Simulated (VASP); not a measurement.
# KTlIF: structure and properties in VASP, part 2 of 6

Wanted: the relaxed cell of KTlIF and its properties. The cell is invented: it takes the structure of a Materials Project entry for KNaICl (space group 123 there), with some of its atoms replaced by other elements, volume scaled by an estimate. It may not be a known or stable phase.

VASP 6.6.1, plane waves and PAW; the level of theory is named at each step.

So far, gap on the k-mesh (eV): step 2 (rough relaxation of the start cell) 2.70. The relaxed cell has a = 4.796, c = 6.861 Å (conventional setting).

**3. Relaxing cell and atoms (revPBE)**

Level of this step: revPBE; plane waves and PAW (Tl_d, I, K_sv, F); invented cell (VASP).

Properties are meant for the cell that this level of theory prefers, so cell and atoms are relaxed first (ISIF = 3) until forces and stress are small; EDIFFG sets the threshold.

File INCAR:

```
SYSTEM = KTlIF
PREC = Accurate
ENCUT = 520
EDIFF = 1E-06
NELM = 100
ISMEAR = -1
SIGMA = 0.05
LREAL = .FALSE.
ALGO = Normal
GGA = RE
NBANDS = 24
LORBIT = 11
LWAVE = .FALSE.
LCHARG = .FALSE.
KPAR = 2
IBRION = 2
NSW = 60
ISIF = 3
EDIFFG = -0.01
```

File POSCAR:

```
KTlIF
1.0
    4.7964307763      0.0000000000      0.0000000000
    0.0000000000      4.7964307763      0.0000000000
    0.0000000000      0.0000000000      6.8606655277
Tl I K F
1 1 1 1
Direct
    0.0000000000      0.0000000000      0.0000000000
    0.5000000000      0.5000000000      0.0000000000
    0.5000000000      0.5000000000      0.5000000000
    0.0000000000      0.0000000000      0.5000000000
```

File KPOINTS:

```
Automatic mesh
0
Gamma
5 5 4
0 0 0
```

PAW data sets: Tl_d, I, K_sv and F (PBE family, release 64).

Started as:

```console
mpirun -np 2 vasp_std
```

The log of the run:

```text
[banner, memory and clock lines left out]
running    2 mpi-ranks, on    1 nodes
 distrk:  each k-point on    1 cores,    2 groups
 distr:  one band on    1 cores,    1 groups

 POSCAR found type information on POSCAR TlI K F
 POSCAR found :  4 types and       4 ions
 [... a notice as in an earlier step ...]

 LDA part: xc-table for (Slater+PW92), standard interpolation
 POSCAR, INCAR and KPOINTS ok, starting setup
 FFT: planning ... GRIDC
 FFT: planning ... GRID_SOFT
 FFT: planning ... GRID
 WAVECAR not read
 entering main loop
       N       E                     dE             d eps       ncg     rms          rms(c)
DAV:   1     0.237200354778E+03    0.23720E+03   -0.16641E+04   880   0.127E+03
DAV:   2     0.400486905983E+01   -0.23320E+03   -0.22645E+03  1008   0.308E+02
DAV:   3    -0.133793373375E+02   -0.17384E+02   -0.17328E+02  1328   0.759E+01
DAV:   4    -0.138355849113E+02   -0.45625E+00   -0.45585E+00  1208   0.945E+00
DAV:   5    -0.138473701155E+02   -0.11785E-01   -0.11784E-01  1264   0.142E+00    0.752E+00
DAV:   6    -0.118253726864E+02    0.20220E+01   -0.76292E+00  1000   0.110E+01    0.351E+00
DAV:   7    -0.117192063541E+02    0.10617E+00   -0.33055E-01  1024   0.292E+00    0.214E+00
DAV:   8    -0.116644805959E+02    0.54726E-01   -0.18588E-01  1024   0.279E+00    0.371E-01
DAV:   9    -0.116729980252E+02   -0.85174E-02   -0.33684E-02  1080   0.876E-01    0.246E-01
DAV:  10    -0.116755154210E+02   -0.25174E-02   -0.32191E-03  1008   0.298E-01    0.134E-01
DAV:  11    -0.116767749648E+02   -0.12595E-02   -0.40843E-03   976   0.328E-01    0.553E-02
DAV:  12    -0.116767656104E+02    0.93544E-05   -0.80953E-04  1104   0.115E-01    0.264E-02
DAV:  13    -0.116767725526E+02   -0.69422E-05   -0.80806E-05  1024   0.448E-02    0.923E-03
DAV:  14    -0.116767760311E+02   -0.34785E-05   -0.25171E-05  1080   0.243E-02    0.694E-03
DAV:  15    -0.116767761963E+02   -0.16524E-06   -0.25588E-06   936   0.723E-03
   1 F= -.11676776E+02 E0= -.11676776E+02  d E =-.116768E+02
 curvature:   0.00 expect dE= 0.000E+00 dE for cont linesearch  0.000E+00
 trial: gam= 0.00000 g(F)=  0.000E+00 g(S)=  0.594E-03 ort = 0.000E+00 (trialstep = 0.100E+01)
 search vector abs. value=  0.594E-03
 bond charge predicted
       N       E                     dE             d eps       ncg     rms          rms(c)
DAV:   1    -0.116817907033E+02   -0.50147E-02   -0.11681E-01   880   0.242E+00    0.454E-01
DAV:   2    -0.116780652661E+02    0.37254E-02   -0.14119E-02   888   0.746E-01    0.145E-01
DAV:   3    -0.116774293361E+02    0.63593E-03   -0.14396E-03  1080   0.259E-01    0.899E-02
DAV:   4    -0.116772842808E+02    0.14506E-03   -0.34979E-04  1416   0.113E-01    0.607E-02
DAV:   5    -0.116772670996E+02    0.17181E-04   -0.35143E-05  1528   0.356E-02    0.159E-02
DAV:   6    -0.116772634442E+02    0.36554E-05   -0.12451E-05  1440   0.222E-02    0.483E-03
DAV:   7    -0.116772632482E+02    0.19595E-06   -0.10513E-06   736   0.626E-03
   2 F= -.11677263E+02 E0= -.11677263E+02  d E =-.487052E-03
[...]
3 F= -.11677565E+02 E0= -.11677565E+02  d E =-.788862E-03
[...]
4 F= -.11677580E+02 E0= -.11677580E+02  d E =-.803960E-03
[...]
5 F= -.11677641E+02 E0= -.11677641E+02  d E =-.605359E-04
 ZBRENT: can't locate minimum, use default step
 trial-energy change:   -0.000061  1 .order   -0.000071   -0.000074   -0.000069
 step:   5.3448(harm= 19.9521)  dis= 0.00000  next Energy=   -11.678132 (dE=-0.552E-03)
 bond charge predicted
       N       E                     dE             d eps       ncg     rms          rms(c)
DAV:   1    -0.116823263946E+02   -0.46855E-02   -0.16384E-01   864   0.273E+00    0.415E-01
DAV:   2    -0.116787962516E+02    0.35301E-02   -0.10993E-02   928   0.647E-01    0.167E-01
DAV:   3    -0.116779366730E+02    0.85958E-03   -0.13833E-03  1048   0.263E-01    0.965E-02
DAV:   4    -0.116776834586E+02    0.25321E-03   -0.49671E-04  1416   0.138E-01    0.533E-02
DAV:   5    -0.116776698417E+02    0.13617E-04   -0.49217E-05  1144   0.480E-02    0.112E-02
DAV:   6    -0.116776697127E+02    0.12897E-06   -0.11312E-05  1280   0.214E-02    0.630E-03
DAV:   7    -0.116776705877E+02   -0.87493E-06   -0.26512E-06   936   0.102E-02
   6 F= -.11677671E+02 E0= -.11677671E+02  d E =-.904317E-04
 curvature:  -4.13 expect dE=-0.311E-04 dE for cont linesearch -0.264E-04
 trial: gam= 0.00000 g(F)=  0.560E-65 g(S)=  0.753E-05 ort =-0.195E-04 (trialstep = 0.214E+01)
 search vector abs. value=  0.753E-05
 reached required accuracy - stopping structural energy minimisation
```

The job ended after 95 s (2 MPI ranks of Intel Xeon Platinum 8259CL at 2.50GHz (Skylake/Cascade Lake), shared host; peak memory 0.61 GiB).

Parts of OUTCAR (step 3):

```text
  LATTYP: Found a simple tetragonal cell.
 ALAT       =     4.7964307763
 C/A-ratio  =     1.4303689238

The static configuration has the point symmetry D_4h.

 Found     18 irreducible k-points:

   k-points           NKPTS =     18   k-points in BZ     NKDIM =     18   number of bands    NBANDS=     24

   dimension x,y,z NGX =    36 NGY =   36 NGZ =   54
   dimension x,y,z NGXF=    72 NGYF=   72 NGZF=  108

   ENCUT  =  520.0 eV  38.22 Ry    6.18 a.u.   8.92  8.92 12.76*2*pi/ulx,y,z

   NELECT =      36.0000    total number of electrons

 E-fermi :   1.1214

 k-point     1 :       0.0000    0.0000    0.0000
  band No.  band energies     occupation
    ...
     14      -1.6858      2.00000
     15      -1.6858      2.00000
     16      -0.6793      2.00000
     17      -0.5820      2.00000
     18      -0.5820      2.00000
     19       4.3028      0.00000
     20       4.5346      0.00000
     21       5.6050      0.00000
     22       5.9682      0.00000
     23       5.9682      0.00000
    ...

 k-point     2 :       0.2000    0.0000    0.0000
  band No.  band energies     occupation
    ...
     14      -1.5145      2.00000
     15      -1.1077      2.00000
     16      -0.7125      2.00000
     17      -0.6253      2.00000
     18      -0.5948      2.00000
     19       4.1859      0.00000
     20       4.2680      0.00000
     21       4.8871      0.00000
     22       5.0103      0.00000
     23       6.5095      0.00000
    ...

  Total        0.0047742      0.0047742      0.0240605      0.0000000      0.0000000      0.0000000
  in kB        0.0482171      0.0482171      0.2430012      0.0000000      0.0000000      0.0000000
  external PRESSURE =       0.1131451 kB  Pullay stress =       0.0000000 kB

  energy-cutoff  :      520.00
  volume of cell :      158.64
      direct lattice vectors                 reciprocal lattice vectors
     4.822373169 -0.000000000 -0.000000000     0.207366781  0.000000000  0.000000000
    -0.000000000  4.822373169 -0.000000000     0.000000000  0.207366781  0.000000000
    -0.000000000 -0.000000000  6.821596616     0.000000000  0.000000000  0.146593247

 POSITION                                       TOTAL-FORCE (eV/Angst)
 -----------------------------------------------------------------------------------
      0.00000     -0.00000     -0.00000         0.000000      0.000000      0.000000
      2.41119      2.41119     -0.00000         0.000000      0.000000      0.000000
      2.41119      2.41119      3.41080        -0.000000     -0.000000      0.000000
     -0.00000     -0.00000      3.41080        -0.000000     -0.000000      0.000000
 -----------------------------------------------------------------------------------
    total drift:                                0.000000      0.000000      0.000000

  FREE ENERGIE OF THE ION-ELECTRON SYSTEM (eV)
  ---------------------------------------------------
  free  energy   TOTEN  =       -11.6776705877 eV

  energy  without entropy=      -11.6776705877  energy(sigma->0) =      -11.67767059

 total charge
# of ion       s       p       d       tot
------------------------------------------
    1        1.319   0.137   9.668  11.125
    2        1.504   2.838   0.007   4.349
    3        1.954   5.602   0.013   7.569
    4        1.734   4.291   0.000   6.025
--------------------------------------------------
tot          6.512  12.868   9.688  29.068

[... 2 parts as in an earlier step ...]

[... 7 further parts left out ...]
```

Relaxation path:

```csv
step,energy less that of the first step (eV),largest force (eV/Å),pressure (GPa),volume (Å³)
1,0.0000,0.0000,0.09,157.83
2,-0.0005,0.0000,0.05,158.35
3,-0.0008,0.0000,-0.01,159.05
4,-0.0008,0.0000,-0.03,159.23
5,-0.0009,0.0000,-0.02,159.08
6,-0.0009,0.0000,0.01,158.64
```

```csv
"conventional cell, symmetrised",before,after,change
a (Å),4.796,4.822,+0.5 %
b (Å),4.796,4.822,+0.5 %
c (Å),6.861,6.822,-0.6 %
volume (Å³/atom),39.46,39.66,+0.5 %
```

Final coordinates:

```cif
data_structure
_symmetry_space_group_name_H-M 'P 1'
_symmetry_Int_Tables_number 1
_cell_length_a 4.8224
_cell_length_b 4.8224
_cell_length_c 6.8216
_cell_angle_alpha 90.000
_cell_angle_beta 90.000
_cell_angle_gamma 90.000
_cell_volume 158.64
loop_
_atom_site_label
_atom_site_type_symbol
_atom_site_fract_x
_atom_site_fract_y
_atom_site_fract_z
_atom_site_occupancy
Tl1 Tl 0.00000 0.00000 0.00000 1
I2 I 0.50000 0.50000 0.00000 1
K3 K 0.50000 0.50000 0.50000 1
F4 F 0.00000 0.00000 0.50000 1
```

This step gave:

* irreducible k-points: 18
* free energy (TOTEN): -11.68 eV
* Fermi energy: 1.121 eV
* pressure: 0.01131 GPa
* valence top at k: 0.4, 0, 0.5
* conduction bottom at k: 0.4, 0, 0
* least direct gap at k: 0.4, 0, 0.5
* SCF cycles over all ionic steps: 47
* gap on the k-mesh: 3.095 eV
* least direct gap on the k-mesh: 3.109 eV

It ends with forces that vanish by symmetry and a pressure of 0.01 GPa.

**4. Single point with fields (revPBE)**

The relaxed cell gets a fresh self-consistent run, on a basis set for its own volume, to fix the density and to check the remaining stress.

INCAR, as its differences from that of step 3:

```diff
@@ -13,7 +13,5 @@
 LWAVE = .FALSE.
-LCHARG = .FALSE.
-KPAR = 2
-IBRION = 2
-NSW = 60
-ISIF = 3
-EDIFFG = -0.01
+LCHARG = .TRUE.
+ISIF = 2
+LELF = .TRUE.
+LVHAR = .TRUE.
```

File POSCAR:

```
KTlIF
1.0
    4.8223731690      0.0000000000      0.0000000000
    0.0000000000      4.8223731690      0.0000000000
    0.0000000000      0.0000000000      6.8215966159
Tl I K F
1 1 1 1
Direct
    0.0000000000      0.0000000000      0.0000000000
    0.5000000000      0.5000000000      0.0000000000
    0.5000000000      0.5000000000      0.5000000000
    0.0000000000      0.0000000000      0.5000000000
```

KPOINTS is that of step 3.

Started as:

```console
mpirun -np 2 vasp_std
```

The log of the run:

```text
[banner, memory and clock lines left out]
running    2 mpi-ranks, on    1 nodes
 distrk:  each k-point on    2 cores,    1 groups
 distr:  one band on    1 cores,    2 groups

 POSCAR found type information on POSCAR TlI K F
 POSCAR found :  4 types and       4 ions
 [... a notice as in an earlier step ...]

 LDA part: xc-table for (Slater+PW92), standard interpolation
 POSCAR, INCAR and KPOINTS ok, starting setup
 FFT: planning ... GRIDC
 FFT: planning ... GRID_SOFT
 FFT: planning ... GRID
 WAVECAR not read
 entering main loop
       N       E                     dE             d eps       ncg     rms          rms(c)
DAV:   1     0.227899825046E+03    0.22790E+03   -0.16530E+04   872   0.127E+03
DAV:   2     0.342468867720E+01   -0.22448E+03   -0.21905E+03  1024   0.301E+02
DAV:   3    -0.134686814574E+02   -0.16893E+02   -0.16833E+02  1312   0.745E+01
DAV:   4    -0.138447657543E+02   -0.37608E+00   -0.37563E+00  1256   0.911E+00
DAV:   5    -0.138559636486E+02   -0.11198E-01   -0.11198E-01  1272   0.127E+00    0.751E+00
DAV:   6    -0.118268922149E+02    0.20291E+01   -0.76571E+00  1016   0.111E+01    0.351E+00
DAV:   7    -0.117199854459E+02    0.10691E+00   -0.33031E-01  1008   0.294E+00    0.214E+00
DAV:   8    -0.116655565598E+02    0.54429E-01   -0.18499E-01  1000   0.280E+00    0.374E-01
DAV:   9    -0.116742306058E+02   -0.86740E-02   -0.33812E-02  1088   0.878E-01    0.242E-01
DAV:  10    -0.116767911282E+02   -0.25605E-02   -0.31871E-03  1016   0.297E-01    0.133E-01
DAV:  11    -0.116780595577E+02   -0.12684E-02   -0.39194E-03  1016   0.321E-01    0.542E-02
DAV:  12    -0.116780526831E+02    0.68745E-05   -0.78447E-04  1064   0.113E-01    0.263E-02
DAV:  13    -0.116780588094E+02   -0.61263E-05   -0.83606E-05  1016   0.450E-02    0.832E-03
DAV:  14    -0.116780625977E+02   -0.37883E-05   -0.22963E-05  1072   0.233E-02    0.681E-03
DAV:  15    -0.116780627324E+02   -0.13471E-06   -0.22668E-06   936   0.687E-03
   1 F= -.11678063E+02 E0= -.11678063E+02  d E =-.918077E-11
```

Run time: 29 s. Hardware: 2 MPI ranks; peak memory 0.43 GiB.

OUTCAR, selected parts (step 4):

```text
  LATTYP: Found a simple tetragonal cell.
 ALAT       =     4.8223731690
 C/A-ratio  =     1.4145725303

The static configuration has the point symmetry D_4h.

 Found     18 irreducible k-points:

   ENCUT  =  520.0 eV  38.22 Ry    6.18 a.u.   8.97  8.97 12.68*2*pi/ulx,y,z

   NELECT =      36.0000    total number of electrons

 E-fermi :   1.1217

 k-point     1 :       0.0000    0.0000    0.0000
  band No.  band energies     occupation
    ...
     14      -1.6863      2.00000
     15      -1.6863      2.00000
     16      -0.6787      2.00000
     17      -0.5814      2.00000
     18      -0.5814      2.00000
     19       4.3031      0.00000
     20       4.5344      0.00000
     21       5.6049      0.00000
     22       5.9678      0.00000
     23       5.9678      0.00000
    ...

 k-point     2 :       0.2000    0.0000    0.0000
  band No.  band energies     occupation
    ...
     14      -1.5150      2.00000
     15      -1.1081      2.00000
     16      -0.7119      2.00000
     17      -0.6247      2.00000
     18      -0.5942      2.00000
     19       4.1857      0.00000
     20       4.2679      0.00000
     21       4.8871      0.00000
     22       5.0098      0.00000
     23       6.5094      0.00000
    ...

  Total        0.0063950      0.0063950      0.0257688      0.0000000      0.0000000      0.0000000
  in kB        0.0645864      0.0645864      0.2602537      0.0000000      0.0000000      0.0000000
  external PRESSURE =       0.1298088 kB  Pullay stress =       0.0000000 kB

  energy-cutoff  :      520.00
  volume of cell :      158.64
      direct lattice vectors                 reciprocal lattice vectors
     4.822373169  0.000000000  0.000000000     0.207366781  0.000000000  0.000000000
     0.000000000  4.822373169  0.000000000     0.000000000  0.207366781  0.000000000
     0.000000000  0.000000000  6.821596616     0.000000000  0.000000000  0.146593247

 POSITION                                       TOTAL-FORCE (eV/Angst)
 -----------------------------------------------------------------------------------
      0.00000      0.00000      0.00000         0.000000      0.000000      0.000000
      2.41119      2.41119      0.00000         0.000000      0.000000      0.000000
      2.41119      2.41119      3.41080         0.000000      0.000000      0.000000
      0.00000      0.00000      3.41080         0.000000      0.000000      0.000000
 -----------------------------------------------------------------------------------
    total drift:                                0.000000      0.000000      0.000000

  FREE ENERGIE OF THE ION-ELECTRON SYSTEM (eV)
  ---------------------------------------------------
  free  energy   TOTEN  =       -11.6780627324 eV

  energy  without entropy=      -11.6780627324  energy(sigma->0) =      -11.67806273

[... 5 parts as in an earlier step ...]

[... 6 further parts left out ...]
```

This step gave:

| Quantity | Value |
| --- | --- |
| SCF cycles | 15 |
| Fermi energy | 1.122 eV |
| pressure | 0.01298 GPa |
| least direct gap on the k-mesh | 3.108 eV |

Valence electrons inside each PAW sphere by angular momentum. Sphere charges, by row:

```csv
atom,s (e),p (e),d (e),tot (e)
Tl1,1.319,0.137,9.668,11.12
I2,1.504,2.838,0.007,4.349
K3,1.954,5.602,0.013,7.569
F4,1.734,4.291,0,6.025
```

Valence density in the ac plane at fractional y = 0.000, with atoms of Tl and F within 0.2 Å of it. It is the smooth field of the valence electrons, not physical close to the nuclei.

Ten steps, logarithmic in the rise over the least value, from '_' (0 e/Å³) to '@' (11 e/Å³), each cell a mean:
```
%%##++--..__________::==**%%
****==::..__________..--++**
==--::..______________..--==
......__________________....
____________________________
____________________________
::::..__________________..::
**==::..______________..--++
@@##==..______________::++%%
@@%%==..____________..::**@@
%%**--..______________::==##
==--..________________..::--
....______________________..
____________________________
....______________________..
--::..________________..::::
++++--..____________..::==++
####++::..__________..--**##
%%%%**--..__________::==##%%
```
Columns run along a (4.8 Å), rows up along c (6.8 Å). Atoms in or near the plane, at fractional coordinates: Tl at (0.00, 0.00), F at (0.00, 0.50).

Electrostatic potential energy in the ac plane at fractional y = 0.000, with atoms of Tl and F within 0.2 Å of it. With pseudopotentials it is smooth inside the atoms' cores, unlike the true potential.

Ten even steps from '0' (-63 eV) to '9' (6 eV), each cell a mean:
```
00379999998610
13689999999852
67899999999886
89999999999999
99999999999999
99999999999999
99999999999999
79999999999998
25999999999983
14999999999972
47999999999995
99999999999999
99999999999999
99999999999999
99999999999999
88899999999988
35789999999864
01489999998730
00379999998510
```
Columns run along a (4.8 Å; values clipped at the 3rd and 97th percentile), rows up along c (6.8 Å). Atoms in or near the plane, at fractional coordinates: Tl at (0.00, 0.00), F at (0.00, 0.50).

ELF in the ac plane at fractional y = 0.000, with atoms of Tl and F within 0.2 Å of it. It is the smooth field of the valence electrons, not physical close to the nuclei.

Ten even steps from '_' (0.00) to '@' (0.80), each cell a mean:
```
__..==++::________..--++--..
--==++==::________..--++++--
++++==--..__________::====++
----::..______________::::--
____________________________
....____________________....
##**==::____________..--++**
@@@@##==..__________--++%%@@
%%@@@@**::________..==##@@@@
##@@@@**--________..==##@@%%
@@@@%%++::________..--**@@@@
%%##++--..__________::==**%%
----::________________..::--
____________________________
::....________________....::
====--::..__________..--====
==++++==..__________--==++++
..--++==::________..--++==::
::..==++--________..==++--__
```
Columns run along a (4.8 Å), rows up along c (6.8 Å). Atoms in or near the plane, at fractional coordinates: Tl at (0.00, 0.00), F at (0.00, 0.50).

In this run the pressure is 0.01 GPa, small enough to go on.

[end of part 2 of 6]

[Lines on the potential files, build, host, timing and source positions are cut from VASP's logs without a mark.]

[Logs are printed without paths, hosts, clocks, repeated set-up lines and the standing remarks that a program may print on its own settings, such as how far it seeks lower states.]

[Hosts, paths, dates, database ids (printed as entryN), source tags and the programs' standing remarks are cut or masked in the printed files.]

[A measured line is paired with the nearest computed mode of its activity, which favours agreement.]

[In band tables of VASP the shares of atoms and orbitals are scaled to a sum of 1 inside the atoms' spheres.]
